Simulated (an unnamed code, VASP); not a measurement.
# BiB: VASP beside the unnamed code

The input INCAR:

```
SYSTEM = BiB
PREC = Accurate ; ENCUT = 600
EDIFF = 1E-6 ; ISMEAR = -1
SIGMA = 0.05 ; LREAL = .FALSE.
LASPH = .TRUE. ; NELM = 60
ALGO = Normal ; ISIF = 3
LWAVE = .FALSE. ; LCHARG = .FALSE.
GGA = PE ; IBRION = 2
NSW = 100 ; EDIFFG = -0.005
```

Contents of KPOINTS:

```
regular mesh
0
G
  12 12 12
  0 0 0
```

Contents of POSCAR:

```
BiB
1.0
    0.0000000000      2.4112715217      2.4112715217
    2.4112715217      0.0000000000      2.4112715217
    2.4112715217      2.4112715217      0.0000000000
B Bi
1 1
Direct
    0.0000000000      0.0000000000      0.0000000000
    0.5000000000      0.5000000000      0.5000000000
```

Input for the unnamed code:

```yaml
crystal:
  lattice:
    - [0.0, 2.4112715217, 2.4112715217]
    - [2.4112715217, 0.0, 2.4112715217]
    - [2.4112715217, 2.4112715217, 0.0]
  atoms:
    - { symbol: B, position: [0.0, 0.0, 0.0] }
    - { symbol: Bi, position: [0.5, 0.5, 0.5] }
kpoints:
  mp_grid: { grid: [12, 12, 12] }
scf:
  occupations: { method: fermi_dirac, width: 0.05 }
hamiltonian:
  xc: pbe
  pseudopotentials: { kind: paw }
output:
  forces: true
  stress: true
  write_density: true
  write_potential: true
  elf: true
  volumetric_format: npy
relax:
  f_tol: 0.005
  max_steps: 80
  cell: {}
```

Alike in both runs: task relaxation of cell and atoms; functional PBE; k mesh 12 × 12 × 12; occupations fermi-dirac, width 0.05 eV; no spin polarisation.

|  | VASP | unnamed code |
| --- | --- | --- |
| version | VASP 6.6.1 | unnamed code |
| potentials or method | VASP PAW PBE potentials, release 64 (B, Bi_d) | PAW with the unnamed code's default frozen-core files, scalar-relativistic |
| plane-wave cutoff (eV) | 600 | 420 |
| valence electrons in the cell | 18 | 18 |

|  | VASP | unnamed code | unnamed code less VASP |
| --- | --- | --- | --- |
| relaxed volume (Å³/atom) | 18.36 | 18.36 | +0.003 |
| relaxed cell length with the largest relative difference (Å) | 3.731 | 3.731 | +0.0002 |
| energy change over the relaxation (meV/atom) | -431 | -431 | +0.3 |

Caveats: the volume moved by over 15 % (VASP).

How long it took:

|  | VASP | unnamed code |
| --- | --- | --- |
| wall time | not given | 15 s |
| run on | 1 core | 1 thread |
| processor | Intel Xeon Platinum 8488C (Sapphire Rapids) | Arm Neoverse V1 |
| launch command | `mpirun -np 1 vasp_std > vasp.out` | `dft run input.yaml --threads 1 --pin off --max-ram 2048MiB --backend cpu --events-out ev --progress --plain --runs-dir out` |

Each time is that of a single run on a shared host, so it is rough. The unnamed code's time covers its whole relaxation, of 8 steps. The unnamed code was a development build.
